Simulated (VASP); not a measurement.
These are revPBE GGA, VASP's PBE PAW potentials (set 64) (plane waves; VASP) values and carry that method's errors.

VASP input:

**INCAR**
```
SYSTEM = Ba
PREC = Accurate
ENCUT = 520
EDIFF = 1E-7
NELM = 100
ALGO = Normal
LREAL = .FALSE.
LASPH = .TRUE.
ISMEAR = 0
SIGMA = 0.05
GGA = RE
LMAXMIX = 4
LWAVE = .FALSE.
LCHARG = .FALSE.
LORBIT = 11
ICHARG = 11
```

### POSCAR
```
Ba
1.0
 -2.5654232683   2.5654232683   2.5654232683
  2.5654232683  -2.5654232683   2.5654232683
  2.5654232683   2.5654232683  -2.5654232683
Ba
1
Direct
  0.0000000000   0.0000000000   0.0000000000
```

### KPOINTS
```
k-points along high-symmetry lines
15
Line-mode
Reciprocal
  0.000000   0.000000   0.000000 ! GAMMA
  0.500000  -0.500000   0.500000 ! H

  0.500000  -0.500000   0.500000 ! H
  0.000000  -0.000000   0.500000 ! N

  0.000000  -0.000000   0.500000 ! N
  0.000000   0.000000   0.000000 ! GAMMA

  0.000000   0.000000   0.000000 ! GAMMA
  0.250000   0.250000   0.250000 ! P

  0.250000   0.250000   0.250000 ! P
  0.500000  -0.500000   0.500000 ! H

  0.250000   0.250000   0.250000 ! P
  0.000000  -0.000000   0.500000 ! N
```

POTCAR, in this order: Ba_sv (PBE.64 set). Program: vasp_std. Read from the step before: CHGCAR.

The run wrote:

File OSZICAR:
```
       N       E                     dE             d eps       ncg     rms          rms(c)
DAV:   1     0.601641679054E+02    0.60164E+02   -0.43256E+03  1620   0.914E+02
DAV:   2     0.494827821664E+00   -0.59669E+02   -0.58707E+02  1919   0.150E+02
DAV:   3    -0.197902284580E+01   -0.24739E+01   -0.24560E+01  2172   0.364E+01
DAV:   4    -0.203027008559E+01   -0.51247E-01   -0.51217E-01  2487   0.435E+00
DAV:   5    -0.203077593126E+01   -0.50585E-03   -0.50568E-03  2336   0.264E-01
DAV:   6    -0.203079090987E+01   -0.14979E-04   -0.14975E-04  2499   0.195E-02
DAV:   7    -0.203079096064E+01   -0.50768E-07   -0.50829E-07  2326   0.127E-03
   1 F= -.20307910E+01 E0= -.20302961E+01  d E =-.989817E-03
```

File OUTCAR:
```
 val. band max:        1.5048737225   @ k =   0.2857  -0.2857   0.5000

 cond. band min:       1.5335762748   @ k =   0.1964   0.1964   0.1964



 k-point     1 :       0.0000    0.0000    0.0000
  band No.  band energies     occupation
      1     -27.5327      2.00000
      2     -12.5254      2.00000
      3     -12.5254      2.00000
      4     -12.5254      2.00000
      5      -1.1970      2.00000
      6       3.2829      0.00000
      7       3.2829      0.00000
      8       3.2829      0.00000
      9       4.5735      0.00000

 k-point     2 :       0.0357   -0.0357    0.0357
  band No.  band energies     occupation
      1     -27.5319      2.00000
      2     -12.5320      2.00000
      3     -12.5284      2.00000
      4     -12.5284      2.00000
      5      -1.1527      2.00000
      6       3.2673      0.00000
      7       3.2673      0.00000
      8       3.3052      0.00000
      9       4.4691      0.00000

 k-point     3 :       0.0714   -0.0714    0.0714
  band No.  band energies     occupation
      1     -27.5296      2.00000
      2     -12.5510      2.00000
      3     -12.5373      2.00000
      4     -12.5373      2.00000
      5      -1.0220      2.00000
      6       3.2277      0.00000
      7       3.2277      0.00000
      8       3.3721      0.00000
      9       4.1945      0.00000

 k-point     4 :       0.1071   -0.1071    0.1071
  band No.  band energies     occupation
      1     -27.5260      2.00000
      2     -12.5798      2.00000
      3     -12.5518      2.00000
      4     -12.5518      2.00000
      5      -0.8114      2.00000
      6       3.1817      0.00000
      7       3.1817      0.00000
      8       3.4826      0.00000
      9       3.8251      0.00000

 k-point     5 :       0.1429   -0.1429    0.1429
  band No.  band energies     occupation
      1     -27.5212      2.00000
      2     -12.6147      2.00000
      3     -12.5711      2.00000
      4     -12.5711      2.00000
...
```

The density is held fixed in this step, so its total energy and stress have no physical meaning. Unless said otherwise, spin-orbit coupling is left out, though it shifts the bands of the heavy elements here.

The solid is Ba in the bcc structure, a metal. The "val. band max" and "cond. band min" lines don't show a gap: they and the occupations rest on the Fermi level found from the k-points of this path alone. It was relaxed first, which changed the volume by +7 %.
